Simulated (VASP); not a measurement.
All values below come from PBEsol GGA, VASP's PBE PAW potentials (set 64) (plane waves; VASP).

The input files of a VASP run:

### INCAR
```
NELM = 100
GGA = PS
LWAVE = F
ENCUT = 480   ! plane-wave cut-off (eV)
SYSTEM = Al3V
LCHARG = F
ALGO = Normal
PREC = Accurate
SIGMA = 0.1   ! width (eV)
LMAXMIX = 4   ! l cut-off of mixed one-centre charges
ISMEAR = 1
EDIFF = 1E-7   ! SCF stop (eV)
LREAL = F   ! projection in real space or not
ISIF = 2
LASPH = T   ! aspherical one-centre terms
```

KPOINTS:
```
Automatic mesh
0
Gamma
10 10 10
0 0 0
```

**POSCAR**
```
Al3V
1
   -1.8492642147     1.8492642147     4.0795582051
    1.8492642147    -1.8492642147     4.0795582051
    1.8492642147     1.8492642147    -4.0795582051
Al V
3 1
Direct
  0.5000000000   0.5000000000   0.0000000000
  0.7500000000   0.2500000000   0.5000000000
  0.2500000000   0.7500000000   0.5000000000
  0.0000000000   0.0000000000   0.0000000000
```

POTCAR, in this order: Al V_sv (PBE.64 set). Program: vasp_std.

Task: Predict the energy per atom (σ→0), pressure, band gap (on the k-mesh).

Result: 
```json
{
  "energy per atom (σ→0)": "-554.9 kJ/mol-atom",
  "band gap (on the k-mesh)": "none (metal, semimetal or under 0.01 eV)",
  "pressure": "4.43 GPa"
}
```

### OSZICAR
```
...
DAV:   9    -0.230065639598E+02    0.28047E-02   -0.26297E-02  3732   0.140E+00    0.359E-01
DAV:  10    -0.230055794119E+02    0.98455E-03   -0.73615E-03  3879   0.659E-01    0.880E-02
DAV:  11    -0.230055074738E+02    0.71938E-04   -0.64114E-04  3655   0.162E-01    0.270E-02
DAV:  12    -0.230055054867E+02    0.19871E-05   -0.23013E-05  3844   0.395E-02    0.167E-02
DAV:  13    -0.230055041823E+02    0.13044E-05   -0.74497E-06  3956   0.185E-02    0.584E-03
DAV:  14    -0.230055040443E+02    0.13801E-06   -0.16784E-06  3791   0.109E-02    0.169E-03
DAV:  15    -0.230055039806E+02    0.63711E-07   -0.12455E-07  2006   0.288E-03
   1 F= -.23005504E+02 E0= -.23005580E+02  d E =0.228073E-03
```

The structure comes from a computed database's Al3V entry (I4/mmm); how it stands against other phases isn't given here. This cell was strained or had an atom moved on purpose. The run is not spin-polarised, so no magnetic state was tried.
